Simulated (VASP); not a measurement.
Level of theory: modified Becke-Johnson potential (mBJ), VASP's PBE PAW potentials (set 64) (plane waves; VASP).

VASP input:

POSCAR:
```
InP
1
    5.7878152967     0.0000000000     0.0000000000
    0.0000000000     4.1268021395     0.0000000000
    0.0000000000     0.0000000000     4.1967665704
In P
2 2
Direct
  0.0015096533   0.0000000000   0.0000000000
  0.5015096533   0.5000000000   0.5000000000
  0.2484903467   0.0000000000   0.5000000000
  0.7484903467   0.5000000000   0.0000000000
```

**INCAR**
```
ISIF = 0
EDIFF = 1E-6   # SCF stop (eV)
LMAXMIX = 4   # l cut-off of mixed one-centre charges
METAGGA = MBJ
ISMEAR = 0   # Gaussian
LREAL = F   # projection in real space or not
LMIXTAU = T
LORBIT = 11   # lm-projected
ENCUT = 400   # plane-wave cut-off (eV)
SYSTEM = InP
LASPH = T   # aspherical one-centre terms
PREC = Accurate
ALGO = Normal
LWAVE = F
NELM = 200
LCHARG = F
SIGMA = 0.05
```

File KPOINTS:
```
K-points
0
gamma
  4 5 5
0 0 0
```

### KPOINTS_OPT
```
k-points along high-symmetry lines
15
Line-mode
Reciprocal
  0.000000   0.000000   0.000000 ! GAMMA
  0.500000   0.500000   0.000000 ! S

  0.000000   0.000000   0.000000 ! GAMMA
  0.000000   0.000000   0.500000 ! Z

  0.000000   0.000000   0.000000 ! GAMMA
  0.500000   0.000000   0.000000 ! X

  0.000000   0.000000   0.000000 ! GAMMA
  0.000000   0.500000   0.000000 ! Y

  0.000000   0.000000   0.000000 ! GAMMA
  0.500000   0.000000   0.500000 ! U

  0.000000   0.000000   0.000000 ! GAMMA
  0.000000   0.500000   0.500000 ! T

  0.500000   0.500000   0.000000 ! S
  0.500000   0.500000   0.500000 ! R

  0.000000   0.000000   0.500000 ! Z
  0.500000   0.500000   0.500000 ! R
```

POTCAR, in this order: In_d P (PBE.64 set). Program: vasp_std. Read from the step before: WAVECAR.

What VASP printed:

OUTCAR:
```
 ion  position               nearest neighbor table
   1  0.002  0.000  0.000-   4 2.53   4 2.53   3 2.54   3 2.54
   2  0.502  0.500  0.500-   3 2.53   3 2.53   4 2.54   4 2.54
   3  0.248  0.000  0.500-   2 2.53   2 2.53   1 2.54   1 2.54
   4  0.748  0.500  0.000-   1 2.53   1 2.53   2 2.54   2 2.54
  LATTYP: Found a simple orthorhombic cell.
 ALAT       =     4.1268021395
 B/A-ratio  =     1.0169536674
 C/A-ratio  =     1.4024940138
 Subroutine PRICEL returns following result:
  LATTYP: Found a body centered orthorhombic cell.
 ALAT       =     4.1268021395
 B/A-ratio  =     1.0169536674
 C/A-ratio  =     1.4024940138
 Subroutine GETGRP returns: Found  4 space group operations
The static configuration has the point symmetry C_2v.
The dynamic configuration has the point symmetry C_2v.
 Subroutine INISYM returns: Found  4 space group operations
 Subroutine IBZKPT returns following result:
 Found     27 irreducible k-points:

 Following reciprocal coordinates:
            Coordinates               Weight
  0.000000  0.000000  0.000000      1.000000
  0.250000  0.000000  0.000000      2.000000
  0.500000  0.000000  0.000000      1.000000
  0.000000  0.200000  0.000000      2.000000
  0.250000  0.200000  0.000000      4.000000
  0.500000  0.200000  0.000000      2.000000
  0.000000  0.400000  0.000000      2.000000
  0.250000  0.400000  0.000000      4.000000
  0.500000  0.400000  0.000000      2.000000
  0.000000  0.000000  0.200000      2.000000
  0.250000  0.000000  0.200000      4.000000
  0.500000  0.000000  0.200000      2.000000
  0.000000  0.200000  0.200000      4.000000
  0.250000  0.200000  0.200000      8.000000
  0.500000  0.200000  0.200000      4.000000
  0.000000  0.400000  0.200000      4.000000
  0.250000  0.400000  0.200000      8.000000
  0.500000  0.400000  0.200000      4.000000
  0.000000  0.000000  0.400000      2.000000
  0.250000  0.000000  0.400000      4.000000
  0.500000  0.000000  0.400000      2.000000
  0.000000  0.200000  0.400000      4.000000
  0.250000  0.200000  0.400000      8.000000
  0.500000  0.200000  0.400000      4.000000
  0.000000  0.400000  0.400000      4.000000
  0.250000  0.400000  0.400000      8.000000
  0.500000  0.400000  0.400000      4.000000
   k-points           NKPTS =     27   k-points in BZ     NKDIM =     27   number of bands    NBANDS=     22
   number of dos      NEDOS =    301   number of ions     NIONS =      4
   total plane-waves  NPLWV =  31360
   dimension x,y,z NGX =    40 NGY =   28 NGZ =   28
   dimension x,y,z NGXF=    80 NGYF=   56 NGZF=   56
   ions per type =               2   2
   PREC   = accura    normal or accurate (medium, high low for compatibility)
   ISTART =      1    job   : 0-new  1-cont  2-samecut
   ICHARG =      0    charge: 1-file 2-atom 10-const
   ISPIN  =      1    spin polarized calculation?
   LNONCOLLINEAR =      F non collinear calculations
   LSORBIT =      F    spin-orbit coupling
   INIWAV =      1    electr: 0-lowe 1-rand  2-diag
   ENCUT  =  400.0 eV  29.40 Ry    5.42 a.u.   9.44  6.73  6.84*2*pi/ulx,y,z
   NELM   =    200;   NELMIN=  2; NELMDL=  0     # of ELM steps
   EDIFF  = 0.1E-05   stopping-criterion for ELM
   LREAL  =      F    real-space projection
   NLSPLINE    = F    spline interpolate recip. space projectors
   LMAXMIX     =    4 max onsite mixed and CHGCAR
   VOSKOWN=      0    Vosko Wilk Nusair interpolation
   EDIFFG = 0.1E-04   stopping-criterion for IOM
   NSW    =      0    number of steps for IOM
   NBLOCK =      1;   KBLOCK =      1    inner block; outer block
   IBRION =     -1    ionic relax: 0-MD 1-quasi-New 2-CG
   NFREE  =      0    steps in history (QN), initial steepest desc. (CG)
...
```

File OSZICAR:
```
       N       E                     dE             d eps       ncg     rms          rms(c)
DAV:   1     0.615703986278E+03    0.61570E+03   -0.17936E+00  1566   0.179E+01    0.205E+00
DAV:   2     0.615313649634E+03   -0.39034E+00   -0.29134E+00  1188   0.144E+01    0.487E+00
DAV:   3     0.615369603587E+03    0.55954E-01   -0.10703E-01  1412   0.235E+00    0.489E+00
DAV:   4     0.615331045533E+03   -0.38558E-01   -0.74721E-03  1852   0.411E-01    0.512E+00
DAV:   5     0.615388345321E+03    0.57300E-01   -0.68785E-04  1570   0.161E-01    0.488E+00
DAV:   6     0.616826926877E+03    0.14386E+01   -0.87453E-01  1350   0.542E+00    0.510E+00
DAV:   7     0.616839714782E+03    0.12788E-01   -0.12663E-01  1236   0.227E+00    0.516E+00
DAV:   8     0.616819293675E+03   -0.20421E-01   -0.45036E-03  1412   0.395E-01    0.481E+00
DAV:   9     0.616851087692E+03    0.31794E-01   -0.29171E-03  1290   0.337E-01    0.413E+00
DAV:  10     0.617202107149E+03    0.35102E+00   -0.14018E-02  1564   0.135E+00    0.226E+00
DAV:  11     0.617217060514E+03    0.14953E-01   -0.62397E-03  1236   0.695E-01    0.251E+00
DAV:  12     0.617214694133E+03   -0.23664E-02   -0.70520E-03  1428   0.583E-01    0.165E+00
DAV:  13     0.617214863710E+03    0.16958E-03   -0.31281E-03  1514   0.279E-01    0.141E+00
DAV:  14     0.617095579873E+03   -0.11928E+00   -0.54865E-03  1248   0.422E-01    0.568E-01
DAV:  15     0.617061118157E+03   -0.34462E-01   -0.82106E-04  1486   0.167E-01    0.353E-01
DAV:  16     0.617071926612E+03    0.10808E-01   -0.65096E-04  1236   0.285E-01    0.293E-01
DAV:  17     0.617088723092E+03    0.16796E-01   -0.41184E-04  1212   0.152E-01    0.275E-01
DAV:  18     0.617110194048E+03    0.21471E-01   -0.94985E-05  1248   0.625E-02    0.202E-01
DAV:  19     0.617116454017E+03    0.62600E-02   -0.65797E-05  1318   0.937E-02    0.118E-01
DAV:  20     0.617123394481E+03    0.69405E-02   -0.44717E-05  1434   0.333E-02    0.587E-02
DAV:  21     0.617128019610E+03    0.46251E-02   -0.86994E-06  1008   0.240E-02    0.536E-02
DAV:  22     0.617126636079E+03   -0.13835E-02   -0.53887E-06  1200   0.181E-02    0.349E-02
DAV:  23     0.617126348249E+03   -0.28783E-03   -0.33018E-06  1068   0.117E-02    0.192E-02
DAV:  24     0.617126342809E+03   -0.54406E-05   -0.25364E-06  1062   0.808E-03    0.566E-03
DAV:  25     0.617126768568E+03    0.42576E-03   -0.35190E-07   714   0.463E-03    0.193E-03
DAV:  26     0.617127163673E+03    0.39511E-03   -0.67874E-08   690   0.236E-03    0.170E-03
DAV:  27     0.617127073775E+03   -0.89898E-04   -0.25795E-08   690   0.185E-03    0.934E-04
DAV:  28     0.617127114166E+03    0.40391E-04   -0.96807E-09   696   0.122E-03    0.104E-03
DAV:  29     0.617126999031E+03   -0.11513E-03   -0.79365E-09   672   0.991E-04    0.897E-04
DAV:  30     0.617126954680E+03   -0.44351E-04   -0.42099E-09   678   0.596E-04    0.478E-04
DAV:  31     0.617126924872E+03   -0.29808E-04   -0.17369E-09   648   0.391E-04    0.255E-04
DAV:  32     0.617126925214E+03    0.34209E-06   -0.15720E-09   648   0.337E-04
   1 F= 0.61712693E+03 E0= 0.61712693E+03  d E =-.211514E-13
       N       E                     dE             ncg
       N       E                     dE             ncg
       N       E                     dE             ncg
       N       E                     dE             ncg
       N       E                     dE             ncg
```

**OUTCAR**
```
------------------------ aborting loop because EDIFF is reached ----------------------------------------
  volume of cell :      100.24
      direct lattice vectors                 reciprocal lattice vectors
     5.787815297  0.000000000  0.000000000     0.172776764  0.000000000  0.000000000
     0.000000000  4.126802139  0.000000000     0.000000000  0.242318378  0.000000000
     0.000000000  0.000000000  4.196766570     0.000000000  0.000000000  0.238278680
  FREE ENERGIE OF THE ION-ELECTRON SYSTEM (eV)
  ---------------------------------------------------
  free  energy   TOTEN  =       617.1269252144 eV

  energy  without entropy=      617.1269252144  energy(sigma->0) =      617.12692521

     CMBJ =    1.0000

     CMBJA=   -0.0120

     CMBJB=    1.0230

     CMBJE=    0.5000

    CMBJ =    1.2229

 total charge

# of ion       s       p       d       tot
------------------------------------------
    1        0.754   0.784   9.923  11.461
    2        0.754   0.784   9.923  11.461
    3        0.998   1.556   0.000   2.554
    4        0.998   1.556   0.000   2.554
--------------------------------------------------
tot          3.504   4.680  19.846  28.030
```
(Selected blocks of OUTCAR.)

**OUTCAR**
```
 val. band max:        5.1911758235   @ k =   0.0000   0.0000   0.0000

 cond. band min:       6.8238731960   @ k =   0.0000   0.0000   0.0000


 Fermi energy:         5.4326409797

 k-point     1 :       0.0000    0.0000    0.0000
  band No.  band energies     occupation
      1      -9.5158      2.00000
      2      -9.3513      2.00000
      3      -9.3472      2.00000
      4      -9.3417      2.00000
      5      -9.2544      2.00000
      6      -9.2456      2.00000
      7      -9.2091      2.00000
      8      -9.1627      2.00000
      9      -9.1555      2.00000
     10      -9.1213      2.00000
     11      -6.1882      2.00000
     12      -3.8601      2.00000
     13      -0.1795      2.00000
     14       2.8138      2.00000
     15       2.9856      2.00000
     16       5.0570      2.00000
     17       5.1676      2.00000
     18       5.1912      2.00000
     19       6.8239      0.00000
     20       7.5351      0.00000
     21       8.0598      0.00000
     22       9.7971      0.00000

 k-point     2 :       0.2500    0.0000    0.0000
  band No.  band energies     occupation
      1      -9.4937      2.00000
      2      -9.3716      2.00000
      3      -9.3376      2.00000
      4      -9.3329      2.00000
      5      -9.2691      2.00000
      6      -9.2611      2.00000
      7      -9.2014      2.00000
      8      -9.1684      2.00000
      9      -9.1504      2.00000
     10      -9.1263      2.00000
     11      -5.9520      2.00000
     12      -4.3992      2.00000
     13       0.5960      2.00000
     14       3.0535      2.00000
     15       3.2214      2.00000
     16       3.9264      2.00000
     17       4.5788      2.00000
     18       4.7094      2.00000
     19       7.6833      0.00000
     20       8.0342      0.00000
     21       8.4528      0.00000
     22       9.2662      0.00000

 k-point     3 :       0.5000    0.0000    0.0000
  band No.  band energies     occupation
      1      -9.4364      2.00000
...
```

mBJ is a potential without an energy functional, so only the levels count. Unless said otherwise, spin-orbit coupling is left out, though it shifts the bands of the heavy elements here.

The compound is InP in the zinc blende structure. This cell is bulk InP distorted from cubic to orthorhombic (space group Imm2), as in a strained (110) film, with no surface or vacuum.
